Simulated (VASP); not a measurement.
Input:

```
CELL_PARAMETERS angstrom
      1.54558    -2.67701     0.00000
      1.54558     2.67701     0.00000
      0.00000     0.00000     5.07586
ATOMIC_POSITIONS crystal
  Si 0.66667 0.33333 0.49958
  Si 0.33333 0.66667 0.99958
  C  0.66667 0.33333 0.87542
  C  0.33333 0.66667 0.37542
```

These are PBE GGA, VASP's PBE PAW potentials (set 64) (plane waves; VASP) values and carry that method's errors. Numerical set-up: 600 eV cut-off, 12×12×6 Γ-centred mesh, Gaussian smearing of 0.050 eV, potentials Si C.

Each row applies one change to this cell, which was relaxed at other settings and keeps the small stress of the first row; at a fixed cut-off the stress holds a Pulay part, so it need not integrate to ΔE exactly. Stress is in GPa, positive when the cell is compressed; gaps are those on the k-mesh, and 0.00 means metallic.

```tsv
change	ΔE (meV/atom)	σxx	σyy	σzz	largest shear component, with its sign (GPa)	gap (eV)
none	0.0	-0.04	-0.04	-0.34	0.00	2.30
shear strain γ_xy = +0.5 % with the ions relaxed	0.2	-0.05	-0.04	-0.32	-1.00	2.28
shear strain γ_xy = -0.5 % with the ions relaxed	0.2	-0.05	-0.04	-0.32	1.00	2.28
shear strain γ_xy = +1.0 % with the ions relaxed	0.6	-0.06	-0.02	-0.32	-1.97	2.26
shear strain γ_xy = -1.0 % with the ions relaxed	0.6	-0.06	-0.02	-0.32	1.97	2.26
shear strain γ_xy = +1.5 % with the ions relaxed	1.4	-0.06	0.01	-0.33	-2.95	2.24
shear strain γ_xy = -1.5 % with the ions relaxed	1.4	-0.06	0.01	-0.33	2.95	2.24
shear strain γ_xy = +2.0 % with the ions relaxed	2.6	-0.08	0.06	-0.33	-3.93	2.21
shear strain γ_xy = -2.0 % with the ions relaxed	2.6	-0.08	0.06	-0.33	3.93	2.21
shear strain γ_xy = -2.5 % with the ions relaxed	[?]	[?]	[?]	[?]	[?]	[?]
shear strain γ_xy = +3.0 % with the ions relaxed	5.8	-0.10	0.20	-0.36	-5.90	2.17
shear strain γ_xy = -3.0 % with the ions relaxed	5.8	-0.10	0.20	-0.36	5.90	2.17
```

Q: Some entries are withheld; supply them.

A: 
- shear strain γ_xy = -2.5 % with the ions relaxed, ΔE (meV/atom): 4.0
- shear strain γ_xy = -2.5 % with the ions relaxed, σxx: -0.08
- shear strain γ_xy = -2.5 % with the ions relaxed, σyy: 0.12
- shear strain γ_xy = -2.5 % with the ions relaxed, σzz: -0.36
- shear strain γ_xy = -2.5 % with the ions relaxed, largest shear component, with its sign (GPa): 4.91
- shear strain γ_xy = -2.5 % with the ions relaxed, gap (eV): 2.19

Failed runs are left out, and for metals the shear rows, which the mesh's noise covers.

The compound is SiC in the wurtzite structure, the rare 2H polytype.
